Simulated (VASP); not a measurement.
Method: LDA (Ceperley-Alder, Perdew-Zunger), VASP's LDA PAW potentials (set 64) (plane waves; VASP).

VASP ran on this input.

**POSCAR**
```
TlCl
1
    3.6953272533     0.0000000000     0.0000000000
    0.0000000000     3.6953272533     0.0000000000
    0.0000000000     0.0000000000     3.6953272533
Tl Cl
1 1
Direct
  0.0000000000   0.0000000000   0.0000000000
  0.5000000000   0.5000000000   0.5000000000
```

**KPOINTS**
```
Automatic mesh
0
Gamma
7 7 7
0 0 0
```

**INCAR**
```
SYSTEM = TlCl
PREC = Accurate
ENCUT = 500
EDIFF = 1E-6
NELM = 100
ALGO = Normal
LREAL = .FALSE.
LASPH = .TRUE.
ISMEAR = 0
SIGMA = 0.05
LMAXMIX = 4
LWAVE = .FALSE.
LCHARG = .FALSE.
IBRION = 2
ISIF = 3
NSW = 40
EDIFFG = -0.02
PSTRESS = 50
```

POTCAR, in this order: Tl_d Cl (LDA.64 set). Program: vasp_std.

The resulting files:

OUTCAR:
```
 ion  position               nearest neighbor table
   1  0.000  0.000  0.000-   2 3.20   2 3.20   2 3.20   2 3.20   2 3.20   2 3.20   2 3.20   2 3.20
  LATTYP: Found a simple cubic cell.
 ALAT       =     3.6953272533
 Subroutine PRICEL returns:
 Original cell was already a primitive cell.
 Subroutine GETGRP returns: Found 48 space group operations
The static configuration has the point symmetry O_h .
The dynamic configuration has the point symmetry O_h .
 Subroutine INISYM returns: Found 48 space group operations
 Subroutine IBZKPT returns following result:
 Found     20 irreducible k-points:

 Following reciprocal coordinates:
            Coordinates               Weight
  0.000000  0.000000  0.000000      1.000000
  0.142857  0.000000  0.000000      6.000000
  0.285714  0.000000  0.000000      6.000000
  0.428571  0.000000  0.000000      6.000000
  0.142857  0.142857  0.000000     12.000000
  0.285714  0.142857  0.000000     24.000000
  0.428571  0.142857  0.000000     24.000000
  0.285714  0.285714  0.000000     12.000000
  0.428571  0.285714  0.000000     24.000000
  0.428571  0.428571  0.000000     12.000000
...
```

File OSZICAR:
```
       N       E                     dE             d eps       ncg     rms          rms(c)
DAV:   1     0.970364779563E+02    0.97036E+02   -0.10134E+04   576   0.123E+03
DAV:   2    -0.372711609266E+01   -0.10076E+03   -0.97615E+02   680   0.261E+02
DAV:   3    -0.727436566658E+01   -0.35472E+01   -0.35415E+01   602   0.447E+01
DAV:   4    -0.730020487499E+01   -0.25839E-01   -0.25838E-01   698   0.459E+00
DAV:   5    -0.730055011137E+01   -0.34524E-03   -0.34524E-03   632   0.492E-01    0.404E+00
DAV:   6    -0.703109142432E+01    0.26946E+00   -0.56822E-01   632   0.487E+00    0.263E+00
DAV:   7    -0.701098013680E+01    0.20111E-01   -0.89655E-02   626   0.175E+00    0.142E+00
DAV:   8    -0.700713681195E+01    0.38433E-02   -0.12991E-02   608   0.904E-01    0.181E-01
DAV:   9    -0.700688789440E+01    0.24892E-03   -0.99297E-04   662   0.218E-01    0.665E-02
DAV:  10    -0.700691139049E+01   -0.23496E-04   -0.15915E-04   578   0.808E-02    0.229E-02
DAV:  11    -0.700690790510E+01    0.34854E-05   -0.12822E-05   626   0.295E-02    0.130E-02
DAV:  12    -0.700690787780E+01    0.27308E-07   -0.20523E-06   558   0.109E-02
   1 F= -.54321342E+01 E0= -.54321342E+01  d E =-.543213E+01
       N       E                     dE             d eps       ncg     rms          rms(c)
DAV:   1    -0.962020122509E+01   -0.26133E+01   -0.49417E+01   560   0.620E+01    0.974E+00
DAV:   2    -0.719398469219E+01    0.24262E+01   -0.56385E+00   560   0.231E+01    0.288E+00
DAV:   3    -0.692495248205E+01    0.26903E+00   -0.10359E+00   578   0.930E+00    0.177E+00
DAV:   4    -0.691769851124E+01    0.72540E-02   -0.25057E-02   566   0.145E+00    0.773E-01
DAV:   5    -0.691685788422E+01    0.84063E-03   -0.25237E-03   638   0.429E-01    0.157E-01
DAV:   6    -0.691690554992E+01   -0.47666E-04   -0.31193E-04   656   0.139E-01    0.332E-02
DAV:   7    -0.691690235717E+01    0.31928E-05   -0.99073E-06   638   0.279E-02    0.231E-02
DAV:   8    -0.691690204183E+01    0.31534E-06   -0.57375E-06   614   0.227E-02
   2 F= -.55161112E+01 E0= -.55161112E+01  d E =-.839770E-01
       N       E                     dE             d eps       ncg     rms          rms(c)
DAV:   1    -0.697297636574E+01   -0.56074E-01   -0.66932E-01   560   0.757E+00    0.111E+00
DAV:   2    -0.694223779877E+01    0.30739E-01   -0.62485E-02   560   0.216E+00    0.362E-01
DAV:   3    -0.693804480883E+01    0.41930E-02   -0.15580E-02   572   0.112E+00    0.284E-01
DAV:   4    -0.693792845390E+01    0.11635E-03   -0.45994E-04   584   0.182E-01    0.613E-02
DAV:   5    -0.693791256914E+01    0.15885E-04   -0.77199E-05   656   0.720E-02    0.122E-02
DAV:   6    -0.693791221994E+01    0.34920E-06   -0.63970E-06   578   0.218E-02
   3 F= -.55178423E+01 E0= -.55178423E+01  d E =-.857080E-01
```

**OUTCAR**
```
------------------------ aborting loop because EDIFF is reached ----------------------------------------
  FORCE on cell =-STRESS in cart. coord.  units (eV):
  Direction    XX          YY          ZZ          XY          YZ          ZX
  --------------------------------------------------------------------------------------
  Total        1.4305233      1.4305233      1.4305233     -0.0000000      0.0000000      0.0000000
  in kB       50.3680597     50.3680597     50.3680597     -0.0000000      0.0000000      0.0000000
  external PRESSURE =       0.3680597 kB  Pullay stress =      50.0000000 kB
  volume of cell :       45.50
      direct lattice vectors                 reciprocal lattice vectors
     3.570125121 -0.000000000 -0.000000000     0.280102228 -0.000000000  0.000000000
     0.000000000  3.570125121 -0.000000000     0.000000000  0.280102228 -0.000000000
     0.000000000  0.000000000  3.570125121     0.000000000  0.000000000  0.280102228
  FREE ENERGIE OF THE ION-ELECTRON SYSTEM (eV)
  ---------------------------------------------------
  free  energy   TOTEN  =        -6.9379122199 eV

  energy  without entropy=       -6.9379122199  energy(sigma->0) =       -6.93791222
  enthalpy is  TOTEN    =        -5.5178422848 eV   P V=        1.4200699352

 reached required accuracy - stopping structural energy minimisation
```
(Selected blocks of OUTCAR.)

### CONTCAR
```
TlCl
   1.00000000000000
     3.5701251213089398   -0.0000000000000000   -0.0000000000000000
     0.0000000000000000    3.5701251213089398   -0.0000000000000000
     0.0000000000000000    0.0000000000000000    3.5701251213089398
  Tl              Cl
     1     1
Direct
     0.0000000000000000    0.0000000000000000    0.0000000000000000
     0.5000000000000000    0.5000000000000000    0.5000000000000000
```

### OUTCAR
```
 val. band max:        4.9179650957   @ k =   0.4286   0.0000   0.0000

 cond. band min:       6.9004153659   @ k =   0.4286   0.4286   0.4286


 Fermi energy:         5.2173226254

 k-point     1 :       0.0000    0.0000    0.0000
  band No.  band energies     occupation
      1     -10.0380      2.00000
      2      -5.3746      2.00000
      3      -5.3746      2.00000
      4      -4.9214      2.00000
      5      -4.9214      2.00000
      6      -4.9214      2.00000
      7      -0.0109      2.00000
      8       2.5729      2.00000
      9       2.5729      2.00000
     10       2.5729      2.00000
     11      12.2151      0.00000
     12      12.2151      0.00000
     13      13.7206      0.00000
     14      13.7206      0.00000

 k-point     2 :       0.1429    0.0000    0.0000
  band No.  band energies     occupation
      1      -9.9501      2.00000
      2      -5.3678      2.00000
      3      -5.3177      2.00000
      4      -4.9564      2.00000
      5      -4.9564      2.00000
      6      -4.9183      2.00000
      7      -0.4723      2.00000
      8       2.6996      2.00000
      9       2.6996      2.00000
     10       2.9601      2.00000
     11      11.2195      0.00000
     12      12.3020      0.00000
     13      13.2530      0.00000
     14      13.2530      0.00000

 k-point     3 :       0.2857    0.0000    0.0000
  band No.  band energies     occupation
      1      -9.7374      2.00000
      2      -5.3526      2.00000
      3      -5.2046      2.00000
      4      -5.0329      2.00000
      5      -5.0329      2.00000
      6      -4.9112      2.00000
      7      -1.2752      2.00000
      8       3.0004      2.00000
      9       3.0004      2.00000
     10       3.8031      2.00000
     11       9.0383      0.00000
     12      12.2902      0.00000
     13      12.2902      0.00000
     14      12.5311      0.00000

 k-point     4 :       0.4286    0.0000    0.0000
  band No.  band energies     occupation
...
```

Energy and stress use the plane-wave basis of the starting cell. Unless said otherwise, spin-orbit coupling is left out, though it shifts the bands of the heavy elements here.

The compound is TlCl in the CsCl type structure. This run relaxes it under an external pressure of 5 GPa. Symmetry was kept, so distortions that lower it aren't found.
